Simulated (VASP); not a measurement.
Here is the system:

```xyz
4
Lattice="4.1064 0.0000 0.0000 0.0000 4.1064 0.0000 0.0000 0.0000 4.1064" Properties=species:S:1:pos:R:3 pbc="T T T"
Sc     0.0000     0.0000     0.0000
Al     0.0000     2.0532     2.0532
Al     2.0532     0.0000     2.0532
Al     2.0532     2.0532     0.0000
```

Computed with PBE GGA, VASP's PBE PAW potentials (set 64) (plane waves; VASP). Numerical set-up: 480 eV cut-off, 8×8×8 Γ-centred mesh, first-order Methfessel-Paxton smearing of 0.10 eV, potentials Sc_sv Al.

Each row applies one change to this cell, which was relaxed at other settings and keeps the small stress of the first row; at a fixed cut-off the stress holds a Pulay part, so it need not integrate to ΔE exactly. Stress is in GPa, positive when the cell is compressed.

```
change                                 ΔE (meV/atom)    σxx    σyy    σzz  largest shear component, with its sign (GPa)  largest force (eV/Å)
-------------------------------------  -------------  -----  -----  -----  --------------------------------------------  --------------------
none                                             0.0   0.00   0.00   0.00                                          0.00                 0.000
atom 1 (Sc) moved by -0.075 Å along y            6.6   0.13   0.16   0.13                                          0.00                 0.703
isotropic strain of +1.5 %                       8.8  -3.48  -3.48  -3.48                                          0.00                 0.000
atom 3 (Al) moved by 0.050 Å along z             1.9   0.05   0.03   0.05                                          0.00                 0.306
atom 2 (Al) moved by 0.050 Å along x             1.4   0.05   0.03   0.03                                          0.00                 0.227
atom 4 (Al) moved by -0.200 Å along y           30.8   0.91   0.83   0.48                                          0.00                 1.238
atom 4 (Al) moved by -0.200 Å along x           30.8   0.83   0.91   0.48                                          0.00                 1.238
isotropic strain of -4.0 %                      76.7  13.64  13.64  13.64                                          0.00                 0.000
isotropic strain of +4.0 %                      58.4  -7.95  -7.95  -7.95                                          0.00                 0.000
```

Failed runs are left out, and for metals the shear rows, which the mesh's noise covers.

The compound is Al3Sc in the L1_2 structure.
